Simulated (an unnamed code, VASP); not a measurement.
# Cross-check of PtSe2 between VASP and the unnamed code, part 2 of 2

Aim: how closely do two programs agree when they are given the same cell, functional and k mesh? The cell is generated by rule, not measured, and may not be a known phase. The cell is taken from a series of runs on this material, whose earlier steps may have relaxed, scaled, displaced or heated it; both programs get it as it stands.

VASP 6.6.1 and the unnamed code.

So far. Step 2 (unnamed code: single point, LDA, pair 1): The run ends at a pressure of -2.94 GPa, with forces up to 3.5 eV/Å. Step 3 (VASP: single point, LDA, pair 1): The run ends at a pressure of -2.71 GPa, with forces up to 3.5 eV/Å.

The structure was built from a prototype and need not be the compound's stable phase.

### 5. The unnamed code: single point, LDA, pair 2

Level of this step: the unnamed code beside VASP: Kohn-Sham DFT, plane waves, LDA (unnamed code).

A single point takes one fixed geometry, so differences don't come from the geometry; what else differs is listed under the comparison.

The cell is taken from a series of runs on this material, whose earlier steps may have relaxed, scaled, displaced or heated it; both programs get it as it stands.

Input file input.yaml:

```yaml
crystal:
  lattice:
    - [0.0, 0.0, -3.963005764]
    - [-5.6340289577, -5.6340289577, 0.0]
    - [-5.6340289577, 5.6340289577, 0.0]
  atoms:
    - { symbol: Pt, position: [0.0, 0.4977680905, 0.5] }
    - { symbol: Pt, position: [0.0, 1.0022319095, 1.0] }
    - { symbol: Pt, position: [0.5, 0.0010617501, 0.5] }
    - { symbol: Pt, position: [0.5, 0.4989382499, 0.0] }
    - { symbol: Se, position: [0.0, 0.1901347703, 0.5] }
    - { symbol: Se, position: [0.0, 0.6901223818, 0.0] }
    - { symbol: Se, position: [0.0, 0.8098776182, 0.5] }
    - { symbol: Se, position: [0.0, 0.3098652297, 0.0] }
    - { symbol: Se, position: [0.5, -0.0050202566, 0.190128576] }
    - { symbol: Se, position: [0.5, 0.5050202566, 0.690128576] }
    - { symbol: Se, position: [0.5, -0.0050202566, 0.809871424] }
    - { symbol: Se, position: [0.5, 0.5050202566, 0.309871424] }
kpoints:
  mp_grid: { grid: [10, 6, 6] }
hamiltonian:
  xc: lda
scf:
  occupations: { method: methfessel_paxton, width: 0.2 }
output:
  forces: true
  stress: true
  eigenvalues: true
```

On the command line:

```console
> dft run input.yaml --threads 8 --pin off --max-ram 14336MiB --backend cpu --events-out ev --progress --plain --runs-dir out
```

Numbers of over 12 decimals in the logs are rounded to 6 here.

Output:

```text
[...]
Crystal: 12 atoms, lattice volume = 251.590 Å³
Basis set: ecut = 420 eV, 4917 PW (Γ)
Bands: 120, of which v1, the nominal top of the filled ones, is band 100 counted from 1 (99 counted from 0)
Symmetry: 8 space group operations
[...]
k-points: 96 of 360
[...]
k-point 0: bands = [... 96 lower, 11.5061, 11.5277, 11.9973, 12.0273, 12.1641, 12.1687, 12.2754, 14.1308, ... 16 higher]
  k-point 1: bands = [... 96 lower, 11.5216, 11.8516, 11.9901, 12.1165, 12.1505, 12.1756, 12.3867, 14.0793, ... 16 higher]
  k-point 2: bands = [... 96 lower, 11.5235, 11.6474, 11.9838, 12.0113, 12.0511, 12.1173, 13.4394, 13.9452, ... 16 higher]
  k-point 95: bands = [... 96 lower, 10.8285, 10.8285, 10.8611, 10.8611, 11.7249, 11.7249, 11.7328, 11.7328, ... 16 higher]
[key lines of the parts left out:]
SCF converged after 8 iterations
Free energy (F): -92046.957823 eV
Fermi energy:    11.755716 eV
P = ⅓ Tr σ = -0.0038 GPa (-0.038 kbar)
```

Run time: 37 s. Hardware: 8 threads of Arm Neoverse N1, shared host; peak memory 2.6 GiB.

The run ends at a pressure of 0.00 GPa, with forces up to 0.16 eV/Å.

### 6. VASP: single point, LDA, pair 2

The same cell, functional (in two slightly different forms), mesh and smearing now go to VASP, with its own data sets.

Input file INCAR:

```
SYSTEM = PtSe2
PREC = Accurate
ENCUT = 500
EDIFF = 1E-06
NELM = 120
ISMEAR = 1
SIGMA = 0.2
LREAL = .FALSE.
ALGO = Normal
GGA = PW92
NBANDS = 56
LASPH = .TRUE.
LORBIT = 11
LWAVE = .FALSE.
LCHARG = .FALSE.
ISIF = 2
GGA_COMPAT = .FALSE.
KPAR = 2
```

Input file POSCAR:

```
PtSe2
1.0
    0.0000000000      0.0000000000     -3.9630057640
   -5.6340289577     -5.6340289577      0.0000000000
   -5.6340289577      5.6340289577      0.0000000000
Pt Se
4 8
Direct
    0.0000000000      0.4977680905      0.5000000000
    0.0000000000      0.0022319095      0.0000000000
    0.5000000000      0.0010617501      0.5000000000
    0.5000000000      0.4989382499      0.0000000000
    0.0000000000      0.1901347703      0.5000000000
    0.0000000000      0.6901223818      0.0000000000
    0.0000000000      0.8098776182      0.5000000000
    0.0000000000      0.3098652297      0.0000000000
    0.5000000000      0.9949797434      0.1901285760
    0.5000000000      0.5050202566      0.6901285760
    0.5000000000      0.9949797434      0.8098714240
    0.5000000000      0.5050202566      0.3098714240
```

Input file KPOINTS:

```
Automatic mesh
0
Gamma
10 6 6
0 0 0
```

Potentials, in the order of the species: Pt and Se (LDA family, release 64).

On the command line:

```console
> mpirun -np 2 vasp_std
```

Output:

```text
[banner, memory and clock lines left out]
running    2 mpi-ranks, on    1 nodes
[...]
[... a notice as in an earlier step ...]

 LDA part: xc-table for (Slater(with rela. corr.)+PW92), standard interpolation
 POSCAR, INCAR and KPOINTS ok, starting setup
[...]
entering main loop
       N       E                     dE             d eps       ncg     rms          rms(c)
DAV:   1     0.505923100266E+03    0.50592E+03   -0.38999E+04 10760   0.136E+03
DAV:   2    -0.299551221776E+02   -0.53588E+03   -0.51696E+03 12640   0.262E+02
DAV:   3    -0.673552141664E+02   -0.37400E+02   -0.36174E+02 12648   0.661E+01
DAV:   4    -0.681359964873E+02   -0.78078E+00   -0.77623E+00 12464   0.102E+01
[...]
DAV:  13    -0.642186600021E+02    0.20783E-04   -0.18578E-04 11840   0.681E-02    0.148E-02
DAV:  14    -0.642186606995E+02   -0.69741E-06   -0.17011E-05 12216   0.174E-02    0.814E-03
DAV:  15    -0.642186602907E+02    0.40885E-06   -0.12321E-06  6520   0.438E-03
   1 F= -.64218660E+02 E0= -.64215843E+02  d E =-.845256E-02
```

Hardware: 2 MPI ranks of AMD EPYC 7R43 (Zen 3), shared host.

From OUTCAR (step 6):

```text
  Total        0.3918793      0.3918793      0.4376400      0.0996281      0.0000000      0.0000000
  in kB        2.4955719      2.4955719      2.7869857      0.6344533      0.0000000      0.0000000
  external PRESSURE =       2.5927098 kB  Pullay stress =       0.0000000 kB

 POSITION                                       TOTAL-FORCE (eV/Angst)
 -----------------------------------------------------------------------------------
     -5.62145      0.01257      0.00000         0.108306      0.108306      0.000000
     -0.01257     -0.01257      0.00000        -0.108306     -0.108306      0.000000
     -2.82300      2.81103     -1.98150        -0.049682     -0.049682      0.000000
     -2.81103     -2.81103     -1.98150         0.049682      0.049682      0.000000
     -3.88824      1.74579      0.00000        -0.011981     -0.011981      0.000000
     -3.88817     -3.88817      0.00000        -0.017302     -0.017302      0.000000
     -7.37989     -1.74586      0.00000         0.017302      0.017302      0.000000
     -1.74579     -1.74579      0.00000         0.011981      0.011981      0.000000
     -6.67693     -4.53455     -1.98150         0.095871      0.104548      0.000000
     -6.73350      1.04291     -1.98150        -0.104548     -0.095871      0.000000
    -10.16858     -1.04291     -1.98150         0.104548      0.095871      0.000000
     -4.59112     -1.09947     -1.98150        -0.095871     -0.104548      0.000000
 -----------------------------------------------------------------------------------
    total drift:                               -0.000000      0.000000     -0.000000

  FREE ENERGIE OF THE ION-ELECTRON SYSTEM (eV)
  ---------------------------------------------------
  free  energy   TOTEN  =       -64.2186602907 eV

  energy  without entropy=      -64.2102077346  energy(sigma->0) =      -64.21584277

[... 3 further parts left out ...]
[key lines of the parts left out:]
E-fermi :   5.4978
```

The run ends at a pressure of 0.26 GPa, with forces up to 0.15 eV/Å.

### 7. Side by side

What differs besides the data sets and the points named for the pairs above, as far as they apply: the data sets hold 200 valence electrons in the unnamed code (on its default PAW (the set named soft_2) files) and 88 in VASP. Total energies have different zeros and are not compared.

Compared:

| quantity | unnamed code | VASP | difference |
| --- | --- | --- | --- |
| pressure (GPa) | 0.00 | 0.26 | -0.26 |

Forces on 9 of the 12 atoms, those with the largest forces and the largest differences (eV/Å; atoms numbered as in POSCAR):

| atom | unnamed code x, y, z | VASP x, y, z |
| --- | --- | --- |
| Pt1 | 0.112, 0.112, 0.000 | 0.108, 0.108, 0.000 |
| Pt2 | -0.112, -0.112, 0.000 | -0.108, -0.108, 0.000 |
| Pt4 | 0.051, 0.051, 0.000 | 0.050, 0.050, 0.000 |
| Se6 | -0.012, -0.012, 0.000 | -0.017, -0.017, 0.000 |
| Se7 | 0.012, 0.012, 0.000 | 0.017, 0.017, 0.000 |
| Se9 | 0.102, 0.102, 0.000 | 0.096, 0.105, 0.000 |
| Se10 | -0.102, -0.102, 0.000 | -0.105, -0.096, 0.000 |
| Se11 | 0.102, 0.102, 0.000 | 0.105, 0.096, 0.000 |
| Se12 | -0.102, -0.102, 0.000 | -0.096, -0.105, 0.000 |

The forces differ by 3.3 meV/Å r.m.s., which is 5.3 % of the r.m.s. force of 0.062 eV/Å (both taken over all components).

### 8. What came out

* r.m.s. force difference (single point, LDA, pair 1): 0.98 % of the r.m.s. force
* r.m.s. force difference (single point, LDA, pair 2): 3.3 meV/Å

In words: The r.m.s. force difference is 0.98 % of the r.m.s. force (single point, LDA, pair 1), within the 3 % picked in this series as the mark of a large difference. The data sets hold unlike numbers of valence electrons (200 in the unnamed code and 88 in VASP), so part of the differences may come from the potentials. How closely two codes agree says nothing of how well the functional describes the real material.

[Lines on the potential files, build, host, timing and source positions are cut from VASP's logs without a mark.]

[Logs are printed without paths, hosts, clocks, repeated set-up lines and the standing remarks that a program may print on its own settings, such as how far it seeks lower states.]

[Hosts, paths, dates, database ids (printed as entryN), source tags and the programs' standing remarks are cut or masked in the printed files.]

[VASP runs that did not converge can be left out without a line of their own.]
